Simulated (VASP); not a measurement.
# Sr5Ca3Ti8O24 (P1) in VASP: single point with PBEsol

Aim: the single point of Sr5Ca3Ti8O24 with PBEsol.

Program: VASP 6.6.1. These are calculated values, not measurements. Logs are shortened: lines on timing, memory, paths and dates and some standing lists are left out, and cuts for length are marked.

## (1) The cell of the first run

The typed cell holds 40 atoms: a = 7.730 Å, b = 7.730 Å, c = 7.730 Å, α = 90.00°, β = 90.00°, γ = 90.00°.

## (2) Single point, PBEsol

INCAR

```
PREC = Accurate
ENCUT = 520
EDIFF = 1E-6
ISMEAR = -1
SIGMA = 0.05
LREAL = Auto
LASPH = T
NELM = 100
ALGO = Normal
ISIF = 2
LWAVE = F
LCHARG = T
GGA = PS
LELF = T
LVHAR = T
NBANDS = 186
ISYM = 0
```

KPOINTS

```
Automatic mesh
0
Gamma
  1 1 1
  0.25 0.25 0.25
```

POSCAR

```
Sr5Ca3Ti8O24
1.0
    7.7297766487      0.0000000000      0.0000000000
    0.0000000000      7.7297766487      0.0000000000
    0.0000000000      0.0000000000      7.7297766487
Sr Ca Ti O
5 3 8 24
Direct
    0.9903910000      0.9984670000      0.9915910000
    0.9919660000      0.9985520000      0.4910260000
    0.0045790000      0.4956680000      0.0036700000
    0.0043950000      0.4965910000      0.5012040000
    0.5036920000      0.4964620000      0.0070720000
    0.4874980000      0.9946200000      0.9753150000
    0.4816160000      0.9933120000      0.4874110000
    0.5097590000      0.4928800000      0.5040920000
    0.2506800000      0.2435050000      0.2446080000
    0.2484510000      0.2439310000      0.7442610000
    0.2489890000      0.7461570000      0.2454310000
    0.2489180000      0.7460890000      0.7432090000
    0.7409340000      0.2433920000      0.2492400000
    0.7452990000      0.2436920000      0.7441510000
    0.7422580000      0.7457140000      0.2481800000
    0.7443360000      0.7471440000      0.7440780000
    0.2685650000      0.2710640000      0.0001090000
    0.2420790000      0.2236090000      0.4994500000
    0.2826150000      0.7344830000      0.0005910000
    0.2312530000      0.7801340000      0.5003720000
    0.7313840000      0.2248300000      0.0039260000
    0.7630080000      0.2811270000      0.5034950000
    0.7197760000      0.7819740000      0.0047720000
    0.7771540000      0.7277130000      0.5040330000
    0.0030750000      0.2236540000      0.2394670000
    0.0038710000      0.2773250000      0.7631960000
    0.0038760000      0.7802810000      0.2300210000
    0.0048880000      0.7267160000      0.7751570000
    0.5023070000      0.2888110000      0.2739340000
    0.5025940000      0.2173330000      0.7339480000
    0.5028970000      0.7180050000      0.2888340000
    0.5036040000      0.7886010000      0.7227360000
    0.2964050000      0.0019150000      0.2281890000
    0.2324690000      0.0016290000      0.7764140000
    0.2261970000      0.5025310000      0.2667070000
    0.2861560000      0.5024180000      0.7213440000
    0.7203290000      0.0029440000      0.2877770000
    0.7822320000      0.0026210000      0.7329360000
    0.7771520000      0.5037010000      0.2277280000
    0.7220970000      0.5035250000      0.7724080000
```

Potentials or basis: VASP PAW PBE potentials, release 64 (Sr_sv, Ca_sv, Ti_sv, O).

On the command line:

```
$ cat potpaw_PBE.64/Sr_sv/POTCAR potpaw_PBE.64/Ca_sv/POTCAR potpaw_PBE.64/Ti_sv/POTCAR potpaw_PBE.64/O/POTCAR > POTCAR
$ mpirun -np 1 vasp_std > vasp.out
```

OUTCAR:

```text
PREC = Accurate
   ENCUT = 520
   EDIFF = 1E-6
   ISMEAR = -1
   LREAL = Auto
   LASPH = T
   NELM = 100
   ISIF = 2
   GGA = PS
   ISYM = 0

 ion  position               nearest neighbor table
   1  0.990  0.998  0.992-  27 2.50  34 2.50  38 2.57  25 2.59  21 2.66  23 2.68  28 2.69  26 2.79
                            33 2.99  17 3.01  19 3.04  37 3.10  14 3.29  16 3.32  10 3.35  13 3.36
   2  0.992  0.999  0.491-  38 2.48  20 2.51  18 2.60  25 2.61  37 2.62  27 2.63  24 2.67  22 2.81
                            34 2.88  26 3.01  28 3.04  33 3.11  13 3.29  14 3.32  15 3.33   9 3.35
   3  0.005  0.496  0.004-  39 2.47  26 2.51  28 2.51  35 2.66  17 2.68  25 2.78  27 2.81  40 2.82
                            19 2.83  21 2.97  36 3.08  23 3.12  11 3.29   9 3.30  10 3.37  12 3.37
   4  0.004  0.497  0.501-  35 2.50  22 2.50  24 2.51  26 2.64  39 2.75  36 2.76  28 2.77  18 2.80
                            20 2.81  25 2.92  40 3.03  27 3.03  12 3.28  10 3.30  11 3.35  16 3.36
   5  0.504  0.496  0.007-  40 2.48  19 2.51  17 2.52  29 2.61  39 2.72  21 2.74  23 2.77  31 2.77
                            36 2.78  35 2.94  30 3.02  32 3.15  15 3.25  13 3.27  11 3.32   9 3.32
   6  0.487  0.995  0.975-  23 2.44  33 2.45  34 2.50  32 2.52  30 2.54  19 2.57   1 3.84   5 3.86
                             5 3.89   1 3.89
   7  0.482  0.993  0.487-  37 2.41  32 2.42  33 2.46  20 2.54  18 2.57   2 3.79   2 3.95
   8  0.510  0.493  0.504-  29 2.38  31 2.41  36 2.41  22 2.55   4 3.82   5 3.84   5 3.89   4 3.91

   9  0.251  0.244  0.245-  33 1.90  17 1.91  25 1.92  18 1.98  29 1.99  35 2.02   3 3.30   5 3.32
                             2 3.35   4 3.37   1 3.39
  10  0.248  0.244  0.744-  34 1.89  18 1.90  26 1.91  30 1.98  17 1.99  36 2.03   4 3.30   1 3.35
                             2 3.37   3 3.37   5 3.44
  11  0.249  0.746  0.245-  35 1.90  19 1.91  27 1.92  20 1.99  31 2.00  33 2.02   3 3.29   5 3.32
                             4 3.35   2 3.37   1 3.41
  12  0.249  0.746  0.743-  20 1.90  28 1.91  36 1.91  34 2.00  32 2.00  19 2.01   4 3.28   3 3.37
                             1 3.39   2 3.40   5 3.43
  13  0.741  0.243  0.249-  29 1.89  37 1.89  21 1.90  22 1.99  25 2.03  39 2.04   5 3.27   2 3.29
                             1 3.36   3 3.40   4 3.43
  14  0.745  0.244  0.744-  38 1.89  22 1.89  30 1.89  21 2.02  26 2.02  40 2.03   1 3.29   2 3.32
                             4 3.37   5 3.38   3 3.44
  15  0.742  0.746  0.248-  31 1.89  39 1.90  23 1.91  24 2.00  37 2.02  27 2.04   5 3.25   2 3.33
                             3 3.38   1 3.38   4 3.41
  16  0.744  0.747  0.744-  24 1.88  32 1.90  40 1.90  38 2.00  28 2.03  23 2.04   1 3.32   2 3.36
                             4 3.36   5 3.37   3 3.44
  17  0.269  0.271  0.000-   9 1.91  10 1.99   5 2.52   3 2.68   1 3.01
  18  0.242  0.224  0.499-  10 1.90   9 1.98   7 2.57   2 2.60   4 2.80
  19  0.283  0.734  0.001-  11 1.91  12 2.01   5 2.51   6 2.57   3 2.83   1 3.04
  20  0.231  0.780  0.500-  12 1.90  11 1.99   2 2.51   7 2.54   4 2.81
  21  0.731  0.225  0.004-  13 1.90  14 2.02   1 2.66   5 2.74   3 2.97
  22  0.763  0.281  0.503-  14 1.89  13 1.99   4 2.50   8 2.55   2 2.81
  23  0.720  0.782  0.005-  15 1.91  16 2.04   6 2.44   1 2.68   5 2.77   3 3.12
  24  0.777  0.728  0.504-  16 1.88  15 2.00   4 2.51   2 2.67
  25  0.003  0.224  0.239-   9 1.92  13 2.03   1 2.59   2 2.61   3 2.78   4 2.92
  26  0.004  0.277  0.763-  10 1.91  14 2.02   3 2.51   4 2.64   1 2.79   2 3.01
  27  0.004  0.780  0.230-  11 1.92  15 2.04   1 2.50   2 2.63   3 2.81   4 3.03
  28  0.005  0.727  0.775-  12 1.91  16 2.03   3 2.51   1 2.69   4 2.77   2 3.04
  29  0.502  0.289  0.274-  13 1.89   9 1.99   8 2.38   5 2.61
  30  0.503  0.217  0.734-  14 1.89  10 1.98   6 2.54   5 3.02
  31  0.503  0.718  0.289-  15 1.89  11 2.00   8 2.41   5 2.77
  32  0.504  0.789  0.723-  16 1.90  12 2.00   7 2.42   6 2.52   5 3.15
  33  0.296  0.002  0.228-   9 1.90  11 2.02   6 2.45   7 2.46   1 2.99   2 3.11
  34  0.232  0.002  0.776-  10 1.89  12 2.00   6 2.50   1 2.50   2 2.88
  35  0.226  0.503  0.267-  11 1.90   9 2.02   4 2.50   3 2.66   5 2.94
  36  0.286  0.502  0.721-  12 1.91  10 2.03   8 2.41   4 2.76   5 2.78   3 3.08
  37  0.720  0.003  0.288-  13 1.89  15 2.02   7 2.41   2 2.62   1 3.10
  38  0.782  0.003  0.733-  14 1.89  16 2.00   2 2.48   1 2.57
  39  0.777  0.504  0.228-  15 1.90  13 2.04   3 2.47   5 2.72   4 2.75
  40  0.722  0.504  0.772-  16 1.90  14 2.03   5 2.48   3 2.82   4 3.03

IMPORTANT INFORMATION: All symmetrisations will be switched off!
NOSYMM: (Re-)initialisation of all symmetry stuff for point group C_1.

----------------------------------------------------------------------------------------

                                     Primitive cell

  volume of cell :     461.8499

  direct lattice vectors                    reciprocal lattice vectors
     7.729776649  0.000000000  0.000000000     0.129369844  0.000000000  0.000000000
     0.000000000  7.729776649  0.000000000     0.000000000  0.129369844  0.000000000
     0.000000000  0.000000000  7.729776649     0.000000000  0.000000000  0.129369844

  length of vectors
     7.729776649  7.729776649  7.729776649     0.129369844  0.129369844  0.129369844

  position of ions in fractional coordinates (direct lattice)
     0.990391000  0.998467000  0.991591000
     0.991966000  0.998552000  0.491026000
     0.004579000  0.495668000  0.003670000
     0.004395000  0.496591000  0.501204000
     0.503692000  0.496462000  0.007072000
     0.487498000  0.994620000  0.975315000
[... 32 lines left out ...]
     0.777152000  0.503701000  0.227728000
     0.722097000  0.503525000  0.772408000

  ion indices of the primitive-cell ions
   primitive index   ion index
                 1           1
                 2           2
                 3           3
                 4           4
                 5           5
                 6           6
[... 32 lines left out ...]
                39          39
                40          40

----------------------------------------------------------------------------------------

 KPOINTS: Automatic mesh

Automatic generation of k-mesh.
 Grid dimensions read from file:
 generate k-points for:    1    1    1

 Generating k-lattice:

  Cartesian coordinates                     Fractional coordinates (reciprocal lattice)
     0.129369844  0.000000000  0.000000000     1.000000000  0.000000000  0.000000000
     0.000000000  0.129369844  0.000000000     0.000000000  1.000000000  0.000000000
     0.000000000  0.000000000  0.129369844     0.000000000  0.000000000  1.000000000

  Length of vectors
     0.129369844  0.129369844  0.129369844

  Shift w.r.t. Gamma in fractional coordinates (k-lattice)
     0.250000000  0.250000000  0.250000000

 Subroutine IBZKPT returns following result:
 ===========================================

 Found      4 irreducible k-points:

 Following reciprocal coordinates:
            Coordinates               Weight
  0.250000  0.250000  0.250000      2.000000
 -0.250000  0.250000  0.250000      2.000000
 -0.250000 -0.250000  0.250000      2.000000
  0.250000 -0.250000  0.250000      2.000000
   k-points           NKPTS =      4   k-points in BZ     NKDIM =      4   number of bands    NBANDS=    186
   number of dos      NEDOS =    301   number of ions     NIONS =     40
   total plane-waves  NPLWV = 216000
   dimension x,y,z NGX =    60 NGY =   60 NGZ =   60
   dimension x,y,z NGXF=   120 NGYF=  120 NGZF=  120
   ions per type =               5   3   8  24
   NGX,Y,Z   is equivalent  to a cutoff of  12.90, 12.90, 12.90 a.u.
   NGXF,Y,Z  is equivalent  to a cutoff of  25.81, 25.81, 25.81 a.u.
 SYSTEM =  unknown system
   PREC   = accura    normal or accurate (medium, high low for compatibility)
   ISTART =      0    job   : 0-new  1-cont  2-samecut
   ICHARG =      2    charge: 1-file 2-atom 10-const
   ISPIN  =      1    spin polarized calculation?
   LNONCOLLINEAR =      F non collinear calculations
   LSORBIT =      F    spin-orbit coupling
   LASPH  =      T    aspherical Exc in radial PAW
   ENCUT  =  520.0 eV  38.22 Ry    6.18 a.u.  14.37 14.37 14.37*2*pi/ulx,y,z
   NELM   =    100;   NELMIN=  2; NELMDL= -5     # of ELM steps
   EDIFF  = 0.1E-05   stopping-criterion for ELM
   LREAL  =      T    real-space projection
   EDIFFG = 0.1E-04   stopping-criterion for IOM
   NSW    =      0    number of steps for IOM
   IBRION =     -1    ionic relax: 0-MD 1-quasi-New 2-CG
   NFREE  =      0    steps in history (QN), initial steepest desc. (CG)
   ISIF   =      2    stress and relaxation
   ISYM   =      0    0-nonsym 1-usesym 2-fastsym
   POTIM  = 0.5000    time-step for ionic-motion
   TEBEG  =    0.0;   TEEND  =   0.0 temperature during run
   PSTRESS=    0.0 pullay stress
   NELECT =     320.0000    total number of electrons
   NUPDOWN=      -1.0000    fix difference up-down
   EMIN   =  10.00;   EMAX   =-10.00  energy-range for DOS
   EFERMI =   0.00;   METHOD = LEGACY
   ISMEAR =    -1;   SIGMA  =   0.05  broadening in eV -4-tet -1-fermi 0-gaus
   EFERMI_NEDOS =   21; number of points for ismear=-14 and -15
   IALGO  =     38    algorithm
   IMIX   =      4    mixing-type and parameters
     AMIX     =   0.40;   BMIX     =  1.00
     AMIX_MAG =   1.60;   BMIX_MAG =  1.00
  volume/ion in A,a.u.               =      11.55        77.92
  Fermi-wavevector in a.u.,A,eV,Ry     =   1.448631  2.737516 28.552272  2.098533
  Thomas-Fermi vector in A             =   2.566450
   LORBIT       =      0    0 simple, 1 ext, 2 COOP (PROOUT), +10 PAW based schemes
   GGA     = PS    functional components
   LHFCALC =     F    Hartree Fock is set to
   AEXX    =    0.0000 exact exchange contribution
   IVDW    =     0    specifies the selected vdW correction
   LEPSILON=     F    determine dielectric tensor
   LRPA    =     F    only Hartree local field effects (RPA)
 non-spin polarized calculation
  energy-cutoff  :      520.00
  volume of cell :      461.85
 maximum number of plane-waves:     12452
 NGX is ok and might be reduce to    60
   NGX = 29   NGY = 29   NGZ = 29

 number of electron     319.9999965 magnetization

 Free energy of the ion-electron system (eV)
  ---------------------------------------------------
  ext. energy  EPLUGINS =         0.00000000
  ---------------------------------------------------
  free energy    TOTEN  =      -336.59273402 eV

  energy without entropy =     -336.59273402  energy(sigma->0) =     -336.59273402

 E-fermi :   5.0499     XC(G=0): -11.5936

 val. band max:        3.7536708712   @ k =   0.2500  -0.2500   0.2500
 cond. band min:       6.6157462209   @ k =  -0.2500   0.2500   0.2500
 fundamental gap:      2.8620753497
 Fermi energy:         5.0499479113

 k-point     1 :       0.2500    0.2500    0.2500
  band No.  band energies     occupation
      1     -52.0149      2.00000
      2     -52.0106      2.00000
      3     -52.0033      2.00000
      4     -52.0031      2.00000
      5     -51.9876      2.00000
      6     -51.9846      2.00000
[... 689 lines left out ...]
    171       7.6674      0.00000
    172       7.7325      0.00000
 [bands above 172 left out]

------------------------ aborting loop because EDIFF is reached ----------------------------------------

  FORCE on cell =-STRESS in cart. coord.  units (eV):
  Direction    XX          YY          ZZ          XY          YZ          ZX
  --------------------------------------------------------------------------------------
  -------------------------------------------------------------------------------------
  Total        2.3341180      0.8168008      3.0692238      0.0207262     -0.1127945      0.0372231
  in kB        8.0971569      2.8335177     10.6472708      0.0719001     -0.3912889      0.1291285
  external PRESSURE =       7.1926484 kB  Pullay stress =       0.0000000 kB

 VOLUME and BASIS-vectors are now :
 -----------------------------------------------------------------------------
  energy-cutoff  :      520.00
  volume of cell :      461.85
      direct lattice vectors                 reciprocal lattice vectors
     7.729776649  0.000000000  0.000000000     0.129369844  0.000000000  0.000000000
     0.000000000  7.729776649  0.000000000     0.000000000  0.129369844  0.000000000
     0.000000000  0.000000000  7.729776649     0.000000000  0.000000000  0.129369844

 POSITION                                       TOTAL-FORCE (eV/Angst)
 -----------------------------------------------------------------------------------
      7.65550      7.71793      7.66478         0.012988      0.013544      0.026215
      7.66768      7.71858      3.79552         0.027817      0.007326     -0.008164
      0.03539      3.83140      0.02837         0.018073      0.007753      0.005826
      0.03397      3.83854      3.87419        -0.000868      0.021716      0.018483
      3.89343      3.83754      0.05466        -0.008577      0.007943      0.017724
      3.76825      7.68819      7.53897         0.038778      0.008374      0.023819
[... 32 lines left out ...]
      6.00721      3.89350      1.76029        -0.027702     -0.063118      0.002887
      5.58165      3.89214      5.97054         0.002558     -0.068385     -0.031515
 -----------------------------------------------------------------------------------
    total drift:                               -0.037024     -0.024891     -0.004889

  FREE ENERGIE OF THE ION-ELECTRON SYSTEM (eV)
  ---------------------------------------------------
  free  energy   TOTEN  =      -336.5927340161 eV

  energy  without entropy=     -336.5927340160  energy(sigma->0) =     -336.59273402
```

It took 20 min on 1 thread of AMD EPYC 7R43 (Zen 3), shared host; peak memory 0.58 GiB.

Results:

* Free energy: -336.5927 eV
* Pressure: 0.7 GPa
* Largest force: 0.143 eV/Å
* Band gap on the k mesh: 2.86 eV

Forces in eV/Å, atoms in the order of the input:
```
Sr   0.013  0.014  0.026
Sr   0.028  0.007 -0.008
Sr   0.018  0.008  0.006
Sr  -0.001  0.022  0.018
Sr  -0.009  0.008  0.018
Ca   0.039  0.008  0.024
Ca   0.006  0.010  0.015
Ca   0.015  0.026 -0.004
Ti   0.064  0.067  0.070
Ti   0.070  0.094  0.064
Ti   0.078  0.071  0.096
Ti   0.065  0.063  0.074
Ti   0.098  0.070  0.053
Ti   0.057  0.102  0.080
Ti   0.079  0.091  0.072
Ti   0.080  0.067  0.079
O   -0.001 -0.037 -0.047
O   -0.027 -0.004 -0.029
O   -0.048  0.015 -0.042
O    0.018 -0.029 -0.050
O   -0.041 -0.015 -0.048
O   -0.015 -0.039 -0.058
O   -0.015 -0.020 -0.043
O   -0.048  0.004 -0.059
O   -0.039 -0.009 -0.020
O   -0.039 -0.038 -0.014
O   -0.039 -0.041  0.000
O   -0.041 -0.009 -0.035
O   -0.078 -0.039  0.020
O   -0.030 -0.028 -0.031
O   -0.054 -0.016 -0.025
O   -0.059 -0.033 -0.002
O   -0.010 -0.025 -0.045
O   -0.016 -0.042 -0.030
O    0.005 -0.048 -0.028
O   -0.020 -0.050 -0.011
O   -0.037 -0.041 -0.035
O   -0.039 -0.052 -0.023
O   -0.028 -0.063  0.003
O    0.003 -0.068 -0.032
```

Stress tensor (GPa, compression positive):
```
 0.81  0.01  0.01
 0.01  0.28 -0.04
 0.01 -0.04  1.06
```

Caveat: the PAW data sets were made with another functional, which shifts forces and pressure a little; a shifted mesh leaves out Γ, where band edges can lie.
